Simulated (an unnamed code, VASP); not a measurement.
# PbO: VASP beside the unnamed code, part 2 of 2

Wanted: the spread between two codes on one cell, functional and k mesh. The cell is generated by rule, not measured, and may not be a known phase. The cell is taken from a series of runs on this material, whose earlier steps may have relaxed or scaled it; both programs get it as it stands.

VASP 6.6.1 and the unnamed code.

So far: The structure; the unnamed code: zone-centre phonons, PBEsol; VASP: zone-centre phonons, PBEsol.

### 3. VASP: zone-centre phonons, PBEsol (continued)

Level of this step: PBEsol; plane waves and PAW (Pb_d, O); invented cell (VASP).

Numbers of over 12 decimals in the logs are rounded to 6 here.

Parts of OUTCAR (step 3):

```text
ion  position               nearest neighbor table
   1  0.302  0.302  0.500-   3 2.25   4 2.25   4 2.62   3 2.62   2 3.41   2 3.41   2 4.05   2 4.05

  LATTYP: Found a base centered orthorhombic cell.
 ALAT       =     4.7575181318
 B/A-ratio  =     1.2476846051
 C/A-ratio  =     1.1976707985

 Subroutine GETGRP returns: Found  4 space group operations
 (whereof  2 operations were pure point group operations)

The static configuration has the point symmetry C_2 .
 The point group associated with its full space group is D_2 .

 Found     84 irreducible k-points:

   k-points           NKPTS =     84   k-points in BZ     NKDIM =     84   number of bands    NBANDS=     26

   dimension x,y,z NGX =    30 NGY =   30 NGZ =   48
   dimension x,y,z NGXF=    60 NGYF=   60 NGZF=   96

   ENCUT  =  600.0 eV  44.10 Ry    6.64 a.u.   7.60  7.60 11.38*2*pi/ulx,y,z

   NELECT =      40.0000    total number of electrons

 k-points in reciprocal lattice and weights: Automatic mesh
   0.00000000  0.00000000  0.00000000       0.003
   0.12500000  0.00000000  0.00000000       0.010
   0.25000000  0.00000000  0.00000000       0.010
   0.37500000  0.00000000  0.00000000       0.010
   0.50000000  0.00000000  0.00000000       0.005
   0.12500000  0.12500000  0.00000000       0.005
   0.25000000  0.12500000  0.00000000       0.010
   0.37500000  0.12500000  0.00000000       0.010
   0.50000000  0.12500000  0.00000000       0.010
[...]
-0.37500000  0.37500000  0.50000000       0.005
   0.50000000  0.50000000  0.50000000       0.003

 average (electrostatic) potential at core
       1 -91.3350       2 -91.3350       3 -69.4820       4 -69.4820

  Total        0.0264572     -0.0162998      0.0215642      0.0000000      0.0000000      0.0000000
  in kB        0.5268667     -0.3245921      0.4294284      0.0000000      0.0000000      0.0000000
  external PRESSURE =       0.2105677 kB  Pullay stress =       0.0000000 kB

  energy-cutoff  :      600.00
  volume of cell :       80.46
      direct lattice vectors                 reciprocal lattice vectors
     2.378759066 -2.967941066  0.000000000     0.210193629 -0.168466957  0.000000000
     2.378759066  2.967941066  0.000000000     0.210193629  0.168466957  0.000000000
     0.000000000  0.000000000  5.697940540     0.000000000  0.000000000  0.175502007

 POSITION                                       TOTAL-FORCE (eV/Angst)
 -----------------------------------------------------------------------------------
      1.43772      0.00000      2.84897         0.031712     -0.000000      0.000000
      3.31980      0.00000      0.00000        -0.031712     -0.000000      0.000000
      2.37876      1.99257      1.42449         0.000000     -0.015892      0.000000
      2.37876     -1.99257      4.27346         0.000000      0.015892     -0.000000
 -----------------------------------------------------------------------------------
    total drift:                                0.000000      0.000000      0.000000

 Eigenvectors and eigenvalues of the dynamical matrix
 ----------------------------------------------------

   1 f  =   13.798264 THz    86.697052 2PiTHz  460.260558 cm-1    57.065011 meV
             X         Y         Z           dx          dy          dz
      1.437719  0.000000  2.848970     0.110421    0.000000    0.000000
      3.319799  0.000000  0.000000     0.110421   -0.000000    0.000000
      2.378759  1.992574  1.424485    -0.397336    0.000000   -0.574396
      2.378759 -1.992574  4.273455    -0.397336    0.000000    0.574396

   2 f  =   10.792895 THz    67.813762 2PiTHz  360.012239 cm-1    44.635809 meV
             X         Y         Z           dx          dy          dz
      1.437719  0.000000  2.848970     0.000000    0.069227    0.142155
      3.319799  0.000000  0.000000     0.000000   -0.069227    0.142155
      2.378759  1.992574  1.424485    -0.461842    0.000000   -0.511568
      2.378759 -1.992574  4.273455     0.461842   -0.000000   -0.511568

   3 f  =    7.286396 THz    45.781775 2PiTHz  243.048002 cm-1    30.134098 meV
             X         Y         Z           dx          dy          dz
      1.437719  0.000000  2.848970    -0.000000   -0.187286   -0.104211
      3.319799  0.000000  0.000000     0.000000   -0.187286    0.104211
      2.378759  1.992574  1.424485    -0.000000    0.673843   -0.000000
      2.378759 -1.992574  4.273455    -0.000000    0.673843   -0.000000

   4 f  =    7.204666 THz    45.268249 2PiTHz  240.321778 cm-1    29.796090 meV
             X         Y         Z           dx          dy          dz
      1.437719  0.000000  2.848970     0.167744   -0.000000   -0.000000
      3.319799  0.000000  0.000000    -0.167744   -0.000000    0.000000
      2.378759  1.992574  1.424485    -0.000000   -0.686922   -0.000000
      2.378759 -1.992574  4.273455    -0.000000    0.686922   -0.000000

   5 f  =    6.474980 THz    40.683499 2PiTHz  215.982084 cm-1    26.778353 meV
             X         Y         Z           dx          dy          dz
      1.437719  0.000000  2.848970    -0.153767   -0.000000   -0.000000
      3.319799  0.000000  0.000000    -0.153767   -0.000000    0.000000
      2.378759  1.992574  1.424485     0.553432   -0.000000   -0.412394
      2.378759 -1.992574  4.273455     0.553432    0.000000    0.412394

   6 f  =    3.952215 THz    24.832500 2PiTHz  131.831705 cm-1    16.345041 meV
             X         Y         Z           dx          dy          dz
      1.437719  0.000000  2.848970     0.000000    0.027900   -0.699385
      3.319799  0.000000  0.000000    -0.000000    0.027900    0.699385
      2.378759  1.992574  1.424485    -0.000000   -0.100407    0.000000
      2.378759 -1.992574  4.273455    -0.000000   -0.100407    0.000000

   7 f  =    2.756517 THz    17.319705 2PiTHz   91.947498 cm-1    11.400032 meV
             X         Y         Z           dx          dy          dz
      1.437719  0.000000  2.848970     0.686922   -0.000000    0.000000
      3.319799  0.000000  0.000000    -0.686922    0.000000   -0.000000
      2.378759  1.992574  1.424485    -0.000000    0.167744    0.000000
      2.378759 -1.992574  4.273455     0.000000   -0.167744    0.000000

   8 f  =    1.709208 THz    10.739271 2PiTHz   57.013042 cm-1     7.068713 meV
             X         Y         Z           dx          dy          dz
      1.437719  0.000000  2.848970     0.000000   -0.703685    0.014969
      3.319799  0.000000  0.000000     0.000000    0.703685    0.014969
      2.378759  1.992574  1.424485    -0.040928    0.000000   -0.054115
      2.378759 -1.992574  4.273455     0.040928    0.000000   -0.054115

   9 f  =    0.003308 THz     0.020786 2PiTHz    0.110351 cm-1     0.013682 meV
             X         Y         Z           dx          dy          dz
      1.437719  0.000000  2.848970    -0.000000    0.000059   -0.681440
      3.319799  0.000000  0.000000    -0.000000   -0.000059   -0.681440
      2.378759  1.992574  1.424485    -0.000629    0.000000   -0.188784
      2.378759 -1.992574  4.273455     0.000629    0.000000   -0.188784

  10 f/i=    0.000247 THz     0.001553 2PiTHz    0.008246 cm-1     0.001022 meV
             X         Y         Z           dx          dy          dz
      1.437719  0.000000  2.848970     0.681295    0.000000   -0.000000
      3.319799  0.000000  0.000000     0.681295    0.000000   -0.000000
      2.378759  1.992574  1.424485     0.189307    0.000000    0.000019
      2.378759 -1.992574  4.273455     0.189307    0.000000   -0.000019

  11 f/i=    0.000347 THz     0.002178 2PiTHz    0.011564 cm-1     0.001434 meV
             X         Y         Z           dx          dy          dz
      1.437719  0.000000  2.848970    -0.000000    0.681282   -0.000007
      3.319799  0.000000  0.000000    -0.000000    0.681282    0.000007
      2.378759  1.992574  1.424485    -0.000000    0.189352    0.000000
      2.378759 -1.992574  4.273455    -0.000000    0.189352    0.000000

  12 f/i=    2.789461 THz    17.526699 2PiTHz   93.046398 cm-1    11.536278 meV
             X         Y         Z           dx          dy          dz
      1.437719  0.000000  2.848970     0.000000    0.005940    0.123319
      3.319799  0.000000  0.000000     0.000000   -0.005940    0.123319
      2.378759  1.992574  1.424485     0.533879   -0.000000   -0.446912
      2.378759 -1.992574  4.273455    -0.533879   -0.000000   -0.446912

 ELASTIC MODULI CONTR FROM IONIC RELAXATION (kBar)
 Direction    XX          YY          ZZ          XY          YZ          ZX
 --------------------------------------------------------------------------------
 XX        -529.8680   -225.3766   -283.6856     -0.0000     -0.0000     -0.0000
 YY        -225.3766   -212.4690   -133.1663     -0.0000      0.0000     -0.0000
 ZZ        -283.6856   -133.1663   -153.2227     -0.0000      0.0000     -0.0000
 XY          -0.0000     -0.0000     -0.0000   -208.8160     -0.0000      0.0000
 YZ           0.0000      0.0000      0.0000     -0.0000    -57.6820      0.0000
 ZX          -0.0000     -0.0000     -0.0000     -0.0000      0.0000   -199.6911
 --------------------------------------------------------------------------------
```

The gap is read on the k-mesh alone, so it is an upper bound where the band edges lie off the mesh. Energies printed during the response cycles are not total energies of the cell. The PAW data sets were made with PBE, which is usual practice but a small mismatch for other functionals.

### 4. Comparison

Known differences besides the PAW data sets themselves: fixed occupations in the unnamed code, narrow Gaussian smearing in VASP; the cutoff is 420 eV in the unnamed code and 600 eV in VASP; the unnamed code makes its cores anew for this functional, VASP keeps those of its PBE data sets. Total energies have different zeros and are not compared.

Compared:

```
      quantity  unnamed  VASP  difference
 mode 1 (cm⁻¹)   -90.9  -93.0     -2.31 %
 mode 5 (cm⁻¹)    56.8   57.0     -0.44 %
 mode 6 (cm⁻¹)    92.2   91.9     +0.22 %
 mode 7 (cm⁻¹)   131.1  131.8     -0.52 %
 mode 8 (cm⁻¹)   215.6  216.0     -0.19 %
 mode 9 (cm⁻¹)   239.5  240.3     -0.36 %
mode 10 (cm⁻¹)   240.1  243.0     -1.23 %
mode 11 (cm⁻¹)   355.1  360.0     -1.35 %
mode 12 (cm⁻¹)   457.1  460.3     -0.70 %
```

### 5. Results

```json
{
  "difference in mode 1 (zone-centre phonons, PBEsol)": "-2.3 %"
}
```

The difference in mode 1 is -2.3 % (zone-centre phonons, PBEsol), within the 3 % picked in this series as the mark of a large difference. Differences of this kind measure data sets and numerical settings, not the functional's error against experiment.

[Lines on the potential files, build, host, timing and source positions are cut from VASP's logs without a mark.]

[Logs are printed without paths, hosts, clocks, repeated set-up lines and the standing remarks that a program may print on its own settings, such as how far it seeks lower states.]

[Hosts, paths, dates, database ids (printed as entryN), source tags and the programs' standing remarks are cut or masked in the printed files.]
